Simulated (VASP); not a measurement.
SiBBr:

```xyz
3
Lattice="1.7703 1.0221 4.3170 -1.7703 1.0221 4.3170 0.0000 -2.0442 4.3170" Properties=species:S:1:pos:R:3 pbc="T T T"
Si    0.0000    0.0000    0.0000
B     0.0000    0.0000    6.6867
Br    0.0000    0.0000   10.0924
```

The cell was built by a generator and needn't be a form met in nature.

- Program: VASP 6.6.1
- Task: relaxation of cell and atoms
- Functional: PBE
- Potentials or basis: VASP PAW PBE potentials, release 64 (Si, B, Br)
- Cutoff: 600 eV
- k mesh: 6 × 6 × 6
- Occupations: gaussian, width 0.1 eV
- Spin: no spin polarisation

At the start: pressure 15.0 GPa; volume 15.62 Å³/atom.

Where does the relaxation end?

Over 20 steps the energy falls by 1872.5 meV/atom and the volume is 18.18 Å³/atom (+16.3 %); space group R3m (No. 160, to 0.05 Å).

Step by step:
| step | energy change (eV) | largest force (eV/Å) | pressure (GPa) | volume (Å³) |
| --- | --- | --- | --- | --- |
| 1 | 0.0000 | 2.6951 | 14.96 | 46.87 |
| 2 | -0.9630 | 1.8444 | -0.75 | 57.45 |
| 3 | -1.0588 | 1.6309 | -4.15 | 62.52 |
| 4 | -1.5700 | 2.0915 | -5.78 | 60.31 |
| 5 | -2.7076 | 2.3046 | -7.36 | 55.83 |
| 6 | -3.4222 | 0.5276 | 21.11 | 46.55 |
| 7 | -3.6991 | 2.0747 | -0.17 | 50.98 |
| 8 | -3.7697 | 1.6798 | 5.10 | 49.54 |
| 9 | -3.9761 | 1.4289 | 8.36 | 49.42 |
| 10 | -4.3700 | 0.8647 | 16.75 | 49.05 |
| 11 | -4.7436 | 0.5570 | 11.73 | 48.31 |
| 12 | -4.8645 | 3.0409 | 0.71 | 52.94 |
| 13 | -4.9796 | 1.9511 | 3.72 | 51.01 |
| 14 | -5.2632 | 1.5299 | 2.39 | 52.15 |
| 15 | -5.6088 | 0.1616 | -1.33 | 55.47 |
| 16 | -5.6115 | 0.1857 | -1.03 | 55.19 |
| 17 | -5.6160 | 0.1107 | -0.02 | 54.48 |
| 18 | -5.6161 | 0.1063 | 0.21 | 54.32 |
| 19 | -5.6169 | 0.0765 | 0.10 | 54.39 |
| 20 | -5.6175 | 0.0353 | -0.07 | 54.53 |

Final structure:
```
CELL_PARAMETERS angstrom
1.75670 1.01423 5.10079
-1.75670 1.01423 5.10079
0.00000 -2.02846 5.10079
ATOMIC_POSITIONS crystal
Si 0.92489 0.92489 0.92489
B 0.60977 0.60977 0.60977
Br 0.76093 0.76093 0.76093
```

Caveat: the volume moved by over 15 % at a fixed basis, so the end points are rough.

Timing: the PBE cell relaxation behind this (3 atoms in its input) took 10 min (wall time) on one MPI rank of Intel Xeon Platinum 8375C (Ice Lake). Launch command: `mpirun -np 1 vasp_std > vasp.out`. The host was shared, so the time is rough.
